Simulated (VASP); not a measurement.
A convergence study with VASP on TiAl (L1_0): a few settings are varied, all else stays as given below, so the limit is that of these other settings. The cell's lengths are 1 % over those of the tabulated start and one atom is moved, so it is off equilibrium.

```
CELL_PARAMETERS angstrom
      2.85830     0.00000     0.00000
      0.00000     2.85830     0.00000
      0.00000     0.00000     4.11070
ATOMIC_POSITIONS crystal
  Ti 0.00000 0.00000 0.00000
  Al 0.52120 0.50000 0.50000
```

All values below come from PBE GGA, VASP's PBE PAW potentials (set 64) (plane waves; VASP). The last row used: ADDGRID = .TRUE., 500 eV cut-off, 14×14×10 Γ-centred mesh, first-order Methfessel-Paxton smearing of 0.10 eV, potentials Ti_sv Al.

| setting | E (eV/atom) | pressure (GPa) | largest force (eV/Å) | plane waves |
|---|---|---|---|---|
| ADDGRID = unset, ENCUT = 200, PREC = Low | -6.1114 | -25.43 | 0.242 | 232 |
| ADDGRID = unset, ENCUT = 200, PREC = Normal | -6.1115 | -25.46 | 0.245 | 232 |
| ADDGRID = .TRUE., ENCUT = 200, PREC = Normal | [?] | -25.43 | 0.245 | 232 |
| ADDGRID = unset, ENCUT = 200, PREC = Accurate | -6.1156 | -25.17 | 0.244 | 232 |
| ADDGRID = .TRUE., ENCUT = 200, PREC = Accurate | -6.1155 | -25.16 | 0.244 | 232 |
| ADDGRID = unset, ENCUT = 300, PREC = Low | -6.1794 | -3.64 | 0.238 | 416 |
| ADDGRID = unset, ENCUT = 300, PREC = Normal | -6.1789 | -3.64 | 0.241 | 416 |
| ADDGRID = .TRUE., ENCUT = 300, PREC = Normal | -6.1789 | [?] | 0.241 | 416 |
| ADDGRID = unset, ENCUT = 300, PREC = Accurate | -6.1781 | -3.70 | 0.241 | 416 |
| ADDGRID = .TRUE., ENCUT = 300, PREC = Accurate | -6.1781 | -3.70 | 0.241 | 416 |
| ADDGRID = unset, ENCUT = 400, PREC = Low | -6.1836 | -3.88 | 0.238 | 628 |
| ADDGRID = unset, ENCUT = 400, PREC = Normal | -6.1833 | -3.89 | 0.241 | 628 |
| ADDGRID = .TRUE., ENCUT = 400, PREC = Normal | -6.1832 | -3.88 | 0.241 | 628 |
| ADDGRID = unset, ENCUT = 400, PREC = Accurate | -6.1832 | -3.88 | 0.241 | 628 |
| ADDGRID = .TRUE., ENCUT = 400, PREC = Accurate | -6.1832 | -3.88 | 0.241 | 628 |
| ADDGRID = unset, ENCUT = 500, PREC = Low | -6.1857 | -3.59 | 0.238 | 888 |
| ADDGRID = unset, ENCUT = 500, PREC = Normal | -6.1854 | -3.60 | 0.241 | 888 |
| ADDGRID = .TRUE., ENCUT = 500, PREC = Normal | -6.1854 | -3.60 | 0.241 | 888 |
| ADDGRID = unset, ENCUT = 500, PREC = Accurate | -6.1854 | -3.60 | 0.241 | 888 |
| ADDGRID = .TRUE., ENCUT = 500, PREC = Accurate | -6.1854 | -3.60 | 0.241 | 888 |

What belongs in the gaps?

- ADDGRID = .TRUE., ENCUT = 200, PREC = Normal, E (eV/atom): -6.1113
- ADDGRID = .TRUE., ENCUT = 300, PREC = Normal, pressure (GPa): -3.65

Left out are rungs that failed or repeat a setting and relaxations that didn't move; long series are thinned to 24 rows.

The compound is TiAl in the L1_0 structure. The cell was not relaxed at this level, it is distorted from the ideal structure. The electron count is odd and the run is not spin-polarised, which forces a metal.
